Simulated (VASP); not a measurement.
Here is a VASP 6.6.1 calculation.

The input POSCAR:

```
CuS2Cl2
1.0
   -4.1437548400      0.0000000000      0.0000000000
    0.0000000000     -4.3374705100      4.2795128400
    0.0000000000      4.3374705100      4.2795128400
Cu S Cl
1 2 2
Direct
    0.0000000000      0.0000000000      0.0000000000
    0.0000000000      0.7500000000      0.2500000000
    0.0000000000      0.2500000000      0.7500000000
    0.5000000000      0.2260000000      0.2260000000
    0.5000000000      0.7740000000      0.7740000000
```

File INCAR.step1:

```
SYSTEM = CuS2Cl2
PREC     = Accurate       ! precision mode
ENCUT    = 520            ! plane-wave cutoff, eV
ISMEAR   = -5             ! smearing method
SIGMA    = 0.1            ! smearing width, eV
LREAL    = .False.        ! projectors in reciprocal space
LASPH    = .True.         ! aspherical terms in the spheres
NELM     = 80             ! most SCF steps
LMAXMIX  = 4              ! l up to which the mixer works
NBANDS   = 26             ! bands
GGA      = PE             ! functional
ALGO     = Normal         ! electronic algorithm
EDIFF    = 1E-4           ! SCF threshold, eV
LWAVE    = .True.         ! write WAVECAR
LCHARG   = .False.        ! write CHGCAR
```

File INCAR.step2:

```
SYSTEM = CuS2Cl2
PREC     = Accurate       ! precision mode
ENCUT    = 520            ! plane-wave cutoff, eV
EDIFF    = 1E-6           ! SCF threshold, eV
ISMEAR   = -1             ! smearing method
SIGMA    = 0.1            ! smearing width, eV
LREAL    = .False.        ! projectors in reciprocal space
LASPH    = .True.         ! aspherical terms in the spheres
NELM     = 80             ! most SCF steps
ALGO     = Normal         ! electronic algorithm
ISIF     = 2              ! what is computed and relaxed
LWAVE    = .False.        ! write WAVECAR
LCHARG   = .False.        ! write CHGCAR
LMAXMIX  = 4              ! l up to which the mixer works
METAGGA  = R2SCAN         ! meta-GGA
LMIXTAU  = .True.       
LORBIT   = 10             ! projections on sites
NBANDS   = 26             ! bands
ISTART   = 1
```

The input KPOINTS:

```
Automatic mesh
0
Gamma
  8 6 6
  0 0 0
```

Potentials or basis: VASP PAW PBE potentials, release 64 (Cu, S, Cl).

Launch:

```sh
$ cat potpaw_PBE.64/Cu/POTCAR potpaw_PBE.64/S/POTCAR potpaw_PBE.64/Cl/POTCAR > POTCAR
$ cp INCAR.step1 INCAR
$ mpirun -np 1 vasp_std > vasp.out
$ cp INCAR.step2 INCAR
$ mpirun -np 1 vasp_std > vasp.out
```

Problem. Predict the largest force.

Solution. 0.784 eV/Å.

Problem. Predict the band gap on the k mesh.

Solution. None (metal or under the smearing width).

Problem. Estimate the pressure.

Solution. -6.0 GPa.

Forces on the atoms (eV/Å):
```
Cu   0.000  0.000  0.000
S    0.000 -0.640  0.000
S    0.000  0.640  0.000
Cl   0.000  0.000 -0.784
Cl   0.000  0.000  0.784
```

Caveat: the PAW data sets were made with another functional, which shifts forces and pressure a little; an odd number of electrons without spin polarisation forces a metal; a magnetic or distorted state may lie lower; the run has no spin polarisation; semilocal functionals often make such compounds metallic where correlation or magnetic order opens a gap, which also shifts bond lengths. With open d or f shells a metallic result of r2SCAN can be an artefact of self-interaction; +U or a hybrid may open a gap.

Timing: the r2SCAN single point behind this (5 atoms in its input) took 11 min (wall time) on one MPI rank of Intel Xeon Platinum 8559C (Emerald Rapids). The host was shared with other jobs, which can slow a run.
